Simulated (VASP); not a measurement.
These are PBE GGA, VASP's PBE PAW potentials (set 64) (plane waves; VASP) values and carry that method's errors.

A VASP calculation is set up with these files.

POSCAR:
```
Na2S
1.0
  0.0000000000   3.2744410634   3.2744410634
  3.2744410634   0.0000000000   3.2744410634
  3.2744410634   3.2744410634   0.0000000000
Na S
2 1
Cart
  1.6372205317   1.6372205317   1.6372205317
  4.9116615951   4.9116615951   4.9116615951
  3.2744410634   3.2744410634   0.0000000000
```

**INCAR**
```
SYSTEM = Na2S
PREC = Accurate; ENCUT = 400; LREAL = .FALSE.
LASPH = .TRUE.; ICHARG = 11
EDIFF = 1E-7; NELM = 100; ALGO = Normal
ISMEAR = 0; SIGMA = 0.05
GGA = PE
LWAVE = .FALSE.; LCHARG = .FALSE.; LORBIT = 11
```

**KPOINTS**
```
k-points along high-symmetry lines
15
Line-mode
Reciprocal
  0.000000   0.000000   0.000000 ! GAMMA
  0.500000   0.000000   0.500000 ! X

  0.500000   0.000000   0.500000 ! X
  0.625000   0.250000   0.625000 ! U

  0.375000   0.375000   0.750000 ! K
  0.000000   0.000000   0.000000 ! GAMMA

  0.000000   0.000000   0.000000 ! GAMMA
  0.500000   0.500000   0.500000 ! L

  0.500000   0.500000   0.500000 ! L
  0.500000   0.250000   0.750000 ! W

  0.500000   0.250000   0.750000 ! W
  0.500000   0.000000   0.500000 ! X
```

POTCAR, in this order: Na_pv S (PBE.64 set). Program: vasp_std. Read from the step before: CHGCAR.

The resulting files:

OSZICAR:
```
       N       E                     dE             d eps       ncg     rms          rms(c)
DAV:   1     0.131114570080E+03    0.13111E+03   -0.95139E+03  2526   0.126E+03
DAV:   2     0.185735326359E-01   -0.13110E+03   -0.12905E+03  2724   0.335E+02
DAV:   3    -0.950390841434E+01   -0.95225E+01   -0.94403E+01  3244   0.929E+01
DAV:   4    -0.966418951906E+01   -0.16028E+00   -0.16018E+00  2964   0.127E+01
DAV:   5    -0.966736666937E+01   -0.31772E-02   -0.31770E-02  3206   0.184E+00
DAV:   6    -0.966749735782E+01   -0.13069E-03   -0.13069E-03  3082   0.350E-01
DAV:   7    -0.966750524139E+01   -0.78836E-05   -0.78836E-05  3442   0.810E-02
DAV:   8    -0.966750564083E+01   -0.39943E-06   -0.39939E-06  3052   0.162E-02
DAV:   9    -0.966750566328E+01   -0.22451E-07   -0.22462E-07  2608   0.359E-03
   1 F= -.96675057E+01 E0= -.96675057E+01  d E =-.109593E-19
```

OUTCAR:
```
 val. band max:        0.1731924238   @ k =   0.0000   0.0000   0.0000

 cond. band min:       2.6452751502   @ k =   0.0000   0.0000   0.0000



 k-point     1 :       0.0000    0.0000    0.0000
  band No.  band energies     occupation
      1     -22.0734      2.00000
      2     -22.0734      2.00000
      3     -22.0734      2.00000
      4     -22.0203      2.00000
      5     -22.0203      2.00000
      6     -22.0203      2.00000
      7      -9.9642      2.00000
      8       0.1732      2.00000
      9       0.1732      2.00000
     10       0.1732      2.00000
     11       2.6453      0.00000
     12       7.9017      0.00000
     13       7.9017      0.00000
     14       7.9017      0.00000

 k-point     2 :       0.0357    0.0000    0.0357
  band No.  band energies     occupation
      1     -22.0736      2.00000
      2     -22.0736      2.00000
      3     -22.0728      2.00000
      4     -22.0213      2.00000
      5     -22.0202      2.00000
      6     -22.0202      2.00000
      7      -9.9603      2.00000
      8       0.1325      2.00000
      9       0.1668      2.00000
     10       0.1668      2.00000
     11       2.7062      0.00000
     12       7.8693      0.00000
     13       7.9189      0.00000
     14       7.9189      0.00000

 k-point     3 :       0.0714    0.0000    0.0714
  band No.  band energies     occupation
      1     -22.0741      2.00000
      2     -22.0741      2.00000
      3     -22.0704      2.00000
      4     -22.0245      2.00000
      5     -22.0200      2.00000
      6     -22.0200      2.00000
      7      -9.9488      2.00000
      8       0.0223      2.00000
      9       0.1480      2.00000
     10       0.1480      2.00000
     11       2.8758      0.00000
     12       7.7767      0.00000
     13       7.9700      0.00000
     14       7.9700      0.00000

 k-point     4 :       0.1071    0.0000    0.1071
  band No.  band energies     occupation
      1     -22.0749      2.00000
...
```

The density is held fixed in this step, so its total energy and stress have no physical meaning.

The compound is Na2S in the antifluorite structure. It was relaxed first.
